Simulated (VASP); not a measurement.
Method: PBEsol GGA, VASP's PBE PAW potentials (set 64) (plane waves; VASP).

Input for VASP

### KPOINTS
```
k-points along high-symmetry lines
12
Line-mode
Reciprocal
  0.000000   0.000000   0.000000 ! GAMMA
  0.000000   0.000000  -0.500000 ! T

  0.000000   0.000000  -0.500000 ! T
 -0.328125   0.328125  -0.500000 ! H_2

 -0.343750   0.328125  -0.187500 ! H_0
  0.000000   0.500000   0.500000 ! L

  0.000000   0.500000   0.500000 ! L
  0.000000   0.000000   0.000000 ! GAMMA

  0.000000   0.000000   0.000000 ! GAMMA
 -0.335937   0.335937   0.000000 ! S_0

 -0.335937   0.328125  -0.343750 ! S_2
 -0.500000   0.000000  -1.000000 ! F

 -0.500000   0.000000  -1.000000 ! F
  0.000000   0.000000   0.000000 ! GAMMA
```

POSCAR:
```
CdZn3Se4
1
    0.0000000000     2.8652427804     2.8652427804
    2.8652427804     0.0000000000     2.8652427804
   11.5199564131    11.5199564131    -0.0589852917
Zn Se Cd
3 4 1
Direct
  0.9868358099   0.9868358099   0.0098731425
  0.9996743881   0.9996743881   0.2502442089
  0.0115343723   0.0115343723   0.4913492207
  0.2434346626   0.2434346626   0.0674240031
  0.2554142138   0.2554142138   0.3084393397
  0.2674380113   0.2674380113   0.5494214915
  0.2299042185   0.2299042185   0.8275718361
  0.0057643235   0.0057643235   0.7456767573
```

**INCAR**
```
# general
SYSTEM =CdZn3Se4
PREC   =Accurate
ENCUT  =400
LREAL  =.FALSE.
LASPH  =.TRUE.
ICHARG =11

# electronic loop
EDIFF  =1E-7
NELM   =100
ALGO   =Normal
LMAXMIX=4

# smearing
ISMEAR =0
SIGMA  =0.05

# functional
GGA    =PS

# output
LWAVE  =.FALSE.
LCHARG =.FALSE.
LORBIT =11
```

POTCAR, in this order: Zn Se Cd (PBE.64 set). Program: vasp_std. Read from the step before: CHGCAR.

The run wrote:

OSZICAR:
```
       N       E                     dE             d eps       ncg     rms          rms(c)
DAV:   1     0.518927045413E+03    0.51893E+03   -0.28932E+04  7224   0.154E+03
DAV:   2     0.377743150117E+02   -0.48115E+03   -0.46878E+03  7398   0.383E+02
DAV:   3    -0.198056481113E+02   -0.57580E+02   -0.56562E+02  8242   0.131E+02
DAV:   4    -0.217766537990E+02   -0.19710E+01   -0.19625E+01  8263   0.229E+01
DAV:   5    -0.217992386315E+02   -0.22585E-01   -0.22561E-01  8441   0.219E+00
DAV:   6    -0.217995830162E+02   -0.34438E-03   -0.34418E-03  8214   0.246E-01
DAV:   7    -0.217995938474E+02   -0.10831E-04   -0.10828E-04  8476   0.337E-02
DAV:   8    -0.217995942424E+02   -0.39498E-06   -0.39483E-06  6876   0.526E-03
DAV:   9    -0.217995942622E+02   -0.19827E-07   -0.19874E-07  5873   0.113E-03
   1 F= -.21799594E+02 E0= -.21799594E+02  d E =-.348722E-14
```

### OUTCAR
```
 val. band max:        1.6024104604   @ k =   0.0000   0.0000   0.0000

 cond. band min:       2.3772373567   @ k =   0.0000   0.0000   0.0000



 k-point     1 :       0.0000    0.0000    0.0000
  band No.  band energies     occupation
      1     -11.8199      2.00000
      2     -11.5232      2.00000
      3     -11.3211      2.00000
      4     -10.9934      2.00000
      5      -6.4626      2.00000
      6      -6.4626      2.00000
      7      -6.3657      2.00000
      8      -6.1179      2.00000
      9      -6.1179      2.00000
     10      -5.1628      2.00000
     11      -5.1628      2.00000
     12      -5.1498      2.00000
     13      -5.1218      2.00000
     14      -5.1217      2.00000
     15      -5.0918      2.00000
     16      -5.0809      2.00000
     17      -5.0809      2.00000
     18      -4.8317      2.00000
     19      -4.8317      2.00000
     20      -4.7953      2.00000
     21      -4.7953      2.00000
     22      -4.7735      2.00000
     23      -4.7735      2.00000
     24      -4.7286      2.00000
     25      -3.7591      2.00000
     26      -1.6839      2.00000
     27      -1.6106      2.00000
     28       0.4718      2.00000
     29       0.4718      2.00000
     30       0.8069      2.00000
     31       0.8069      2.00000
     32       1.0525      2.00000
     33       1.0525      2.00000
     34       1.3636      2.00000
     35       1.6024      2.00000
     36       1.6024      2.00000
     37       2.3772      0.00000
     38       3.6849      0.00000
     39       3.8067      0.00000
     40       4.4041      0.00000
     41       6.8781      0.00000
     42       7.1212      0.00000
     43       7.1740      0.00000

 k-point     2 :       0.0000    0.0000   -0.0455
  band No.  band energies     occupation
      1     -11.8195      2.00000
      2     -11.5253      2.00000
      3     -11.3187      2.00000
      4     -10.9941      2.00000
      5      -6.4626      2.00000
      6      -6.4625      2.00000
...
```

The density is held fixed in this step, so its total energy and stress have no physical meaning.

The structure was generated: CdZn3Se4 was put into an ordered model structure (R3m), which need not be its known phase. It was relaxed first.
